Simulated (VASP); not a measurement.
All values below come from r2SCAN meta-GGA, VASP's PBE PAW potentials (set 64) (plane waves; VASP).

A VASP calculation is set up with these files.

### KPOINTS
```
Automatic
0
G
7 7 7
```

POSCAR:
```
HgS
1
    0.0000000000     2.9250000000     2.9250000000
    2.9250000000     0.0000000000     2.9250000000
    2.9250000000     2.9250000000     0.0000000000
Hg S
1 1
Direct
  0.0000000000   0.0000000000   0.0000000000
  0.2500000000   0.2500000000   0.2500000000
```

### INCAR
```
SYSTEM  =  HgS
PREC  =  Accurate; ENCUT  =  400; LREAL  =  F
LASPH  =  T
EDIFF  =  1E-6; NELM  =  100; ALGO  =  Normal
LMAXMIX  =  6; LMIXTAU  =  T
ISMEAR  =  0; SIGMA  =  0.05
METAGGA  =  R2SCAN
IBRION  =  2; NSW  =  60; ISIF  =  3
EDIFFG  =  -0.01
LWAVE  =  F; LCHARG  =  F
```

POTCAR, in this order: Hg S (PBE.64 set). Program: vasp_std.

What VASP printed:

File OSZICAR:
```
       N       E                     dE             d eps       ncg     rms          rms(c)
DAV:   1     0.426079666477E+02    0.42608E+02   -0.78919E+03   536   0.103E+03
DAV:   2    -0.594788158479E+02   -0.10209E+03   -0.96395E+02   605   0.268E+02
DAV:   3    -0.634289271037E+02   -0.39501E+01   -0.39367E+01   620   0.553E+01
DAV:   4    -0.634563845026E+02   -0.27457E-01   -0.27453E-01   580   0.474E+00
DAV:   5    -0.634567528017E+02   -0.36830E-03   -0.36830E-03   625   0.534E-01    0.109E+01
DAV:   6    -0.576186603813E+02    0.58381E+01   -0.38207E+00   525   0.316E+01    0.120E+01
DAV:   7    -0.576244164108E+02   -0.57560E-02   -0.35371E-01   520   0.734E+00    0.707E+00
DAV:   8    -0.575875084783E+02    0.36908E-01   -0.26311E-01   520   0.478E+00    0.148E+00
DAV:   9    -0.576810642853E+02   -0.93556E-01   -0.14264E-01   520   0.363E+00    0.383E-01
DAV:  10    -0.577176738490E+02   -0.36610E-01   -0.19467E-02   530   0.133E+00    0.229E-01
DAV:  11    -0.577133729091E+02    0.43009E-02   -0.40229E-03   550   0.716E-01    0.219E-01
DAV:  12    -0.577179728686E+02   -0.46000E-02   -0.12316E-03   535   0.341E-01    0.115E-01
DAV:  13    -0.577118701836E+02    0.61027E-02   -0.54083E-03   520   0.753E-01    0.808E-02
DAV:  14    -0.577189167022E+02   -0.70465E-02   -0.14804E-03   530   0.396E-01    0.278E-02
DAV:  15    -0.577190236643E+02   -0.10696E-03   -0.32533E-05   575   0.569E-02    0.266E-02
DAV:  16    -0.577192118149E+02   -0.18815E-03   -0.13261E-04   530   0.105E-01    0.480E-03
DAV:  17    -0.577192154930E+02   -0.36782E-05   -0.69273E-06   535   0.243E-02    0.695E-03
DAV:  18    -0.577192174631E+02   -0.19701E-05   -0.77924E-07   365   0.102E-02    0.368E-03
DAV:  19    -0.577192170412E+02    0.42193E-06   -0.21817E-07   265   0.384E-03
   1 F= -.57719217E+02 E0= -.57719105E+02  d E =-.577192E+02
       N       E                     dE             d eps       ncg     rms          rms(c)
DAV:   1    -0.583220038497E+02   -0.60279E+00   -0.13586E+01   525   0.495E+01    0.777E+00
DAV:   2    -0.577715971280E+02    0.55041E+00   -0.12400E+00   525   0.168E+01    0.282E+00
DAV:   3    -0.577439621181E+02    0.27635E-01   -0.13039E-01   520   0.489E+00    0.289E+00
DAV:   4    -0.577033051848E+02    0.40657E-01   -0.61269E-02   520   0.232E+00    0.531E-01
DAV:   5    -0.577336926823E+02   -0.30387E-01   -0.14962E-02   520   0.155E+00    0.311E-01
DAV:   6    -0.577285544304E+02    0.51383E-02   -0.52846E-03   520   0.809E-01    0.730E-02
DAV:   7    -0.577338061266E+02   -0.52517E-02   -0.41889E-03   520   0.803E-01    0.498E-02
DAV:   8    -0.577342037243E+02   -0.39760E-03   -0.52057E-04   540   0.286E-01    0.499E-02
DAV:   9    -0.577342167019E+02   -0.12978E-04   -0.33622E-04   520   0.189E-01    0.241E-02
DAV:  10    -0.577343750136E+02   -0.15831E-03   -0.93954E-05   530   0.115E-01    0.603E-03
DAV:  11    -0.577343514860E+02    0.23528E-04   -0.11887E-05   540   0.474E-02    0.445E-03
DAV:  12    -0.577343716823E+02   -0.20196E-04   -0.23801E-06   527   0.217E-02    0.133E-03
DAV:  13    -0.577343731975E+02   -0.15153E-05   -0.53516E-07   370   0.731E-03    0.118E-03
DAV:  14    -0.577343745256E+02   -0.13280E-05   -0.67144E-08   275   0.377E-03    0.107E-03
DAV:  15    -0.577343740512E+02    0.47434E-06   -0.79427E-09   265   0.115E-03
   2 F= -.57734374E+02 E0= -.57734262E+02  d E =-.151570E-01
       N       E                     dE             d eps       ncg     rms          rms(c)
DAV:   1    -0.578042579783E+02   -0.69883E-01   -0.14470E+00   525   0.157E+01    0.206E+00
DAV:   2    -0.577420646060E+02    0.62193E-01   -0.15016E-01   525   0.626E+00    0.747E-01
DAV:   3    -0.577388637423E+02    0.32009E-02   -0.15885E-02   520   0.163E+00    0.757E-01
DAV:   4    -0.577345684086E+02    0.42953E-02   -0.75479E-03   520   0.862E-01    0.125E-01
DAV:   5    -0.577384406814E+02   -0.38723E-02   -0.24330E-03   520   0.618E-01    0.891E-02
DAV:   6    -0.577380337791E+02    0.40690E-03   -0.63992E-04   520   0.284E-01    0.291E-02
DAV:   7    -0.577385988965E+02   -0.56512E-03   -0.28946E-04   520   0.216E-01    0.189E-02
DAV:   8    -0.577385685881E+02    0.30308E-04   -0.23221E-05   540   0.622E-02    0.153E-02
DAV:   9    -0.577386000676E+02   -0.31480E-04   -0.34474E-05   520   0.624E-02    0.968E-03
DAV:  10    -0.577386009439E+02   -0.87628E-06   -0.56628E-06   520   0.295E-02
   3 F= -.57738601E+02 E0= -.57738489E+02  d E =-.193839E-01
```

File OUTCAR:
```
------------------------ aborting loop because EDIFF is reached ----------------------------------------
  FORCE on cell =-STRESS in cart. coord.  units (eV):
  Direction    XX          YY          ZZ          XY          YZ          ZX
  --------------------------------------------------------------------------------------
  Total        0.0052478      0.0052478      0.0052478      0.0000000      0.0000000      0.0000000
  in kB        0.1608052      0.1608052      0.1608052      0.0000000      0.0000000      0.0000000
  external PRESSURE =       0.1608052 kB  Pullay stress =       0.0000000 kB
  volume of cell :       52.29
      direct lattice vectors                 reciprocal lattice vectors
    -0.000000000  2.967927462  2.967927462    -0.168467729  0.168467729  0.168467729
     2.967927462 -0.000000000  2.967927462     0.168467729 -0.168467729  0.168467729
     2.967927462  2.967927462  0.000000000     0.168467729  0.168467729 -0.168467729
 POSITION                                       TOTAL-FORCE (eV/Angst)
 -----------------------------------------------------------------------------------
      0.00000      0.00000      0.00000        -0.000000     -0.000000     -0.000000
      1.48396      1.48396      1.48396         0.000000      0.000000      0.000000
 -----------------------------------------------------------------------------------
    total drift:                               -0.000000     -0.000000     -0.000000
  FREE ENERGIE OF THE ION-ELECTRON SYSTEM (eV)
  ---------------------------------------------------
  free  energy   TOTEN  =       -57.7386009439 eV

  energy  without entropy=      -57.7383760715  energy(sigma->0) =      -57.73848851

 reached required accuracy - stopping structural energy minimisation
```
(Selected blocks of OUTCAR.)

### CONTCAR
```
HgS
   1.00000000000000
    -0.0000000000000000    2.9679274618682152    2.9679274618682152
     2.9679274618682152   -0.0000000000000000    2.9679274618682152
     2.9679274618682152    2.9679274618682152    0.0000000000000000
  Hg              S
     1     1
Direct
     0.0000000000000000    0.0000000000000000    0.0000000000000000
     0.2500000000000000    0.2500000000000000    0.2500000000000000
```

File OUTCAR:
```
 val. band max:        1.4547571468   @ k =   0.0000   0.0000   0.0000

 cond. band min:       2.5468470790   @ k =   0.1429   0.0000   0.0000


 Fermi energy:         1.4699825399

 k-point     1 :       0.0000    0.0000    0.0000
  band No.  band energies     occupation
      1     -12.0694      2.00000
      2      -5.6511      2.00000
      3      -5.6511      2.00000
      4      -5.6511      2.00000
      5      -4.7702      2.00000
      6      -4.7702      2.00000
      7       1.2275      2.00000
      8       1.4548      1.33337
      9       1.4548      1.33337
     10       1.4548      1.33327
     11       7.9728      0.00000
     12       7.9728      0.00000
     13       7.9728      0.00000

 k-point     2 :       0.1429    0.0000    0.0000
  band No.  band energies     occupation
      1     -11.9784      2.00000
      2      -5.6054      2.00000
      3      -5.6054      2.00000
      4      -5.6037      2.00000
      5      -4.7723      2.00000
      6      -4.7723      2.00000
      7      -0.1746      2.00000
      8       1.2699      2.00000
      9       1.2699      2.00000
     10       2.5468      0.00000
     11       7.4563      0.00000
     12       8.2301      0.00000
     13       8.2301      0.00000

 k-point     3 :       0.2857    0.0000    0.0000
  band No.  band energies     occupation
      1     -11.7680      2.00000
      2      -5.5134      2.00000
      3      -5.5134      2.00000
      4      -5.3581      2.00000
      5      -4.7562      2.00000
      6      -4.7562      2.00000
      7      -1.8702      2.00000
      8       0.8749      2.00000
      9       0.8749      2.00000
     10       3.1952      0.00000
     11       7.5831      0.00000
     12       8.6061      0.00000
     13       8.6061      0.00000

 k-point     4 :       0.4286    0.0000    0.0000
  band No.  band energies     occupation
      1     -11.5935      2.00000
      2      -5.4560      2.00000
      3      -5.4560      2.00000
...
```

Energy and stress use the plane-wave basis of the starting cell. Unless said otherwise, spin-orbit coupling is left out, though it shifts the bands of the heavy elements here.

The compound is HgS in the zinc blende structure, metacinnabar; cinnabar is the stable form. This run relaxes it. Symmetry was kept, so distortions that lower it aren't found.
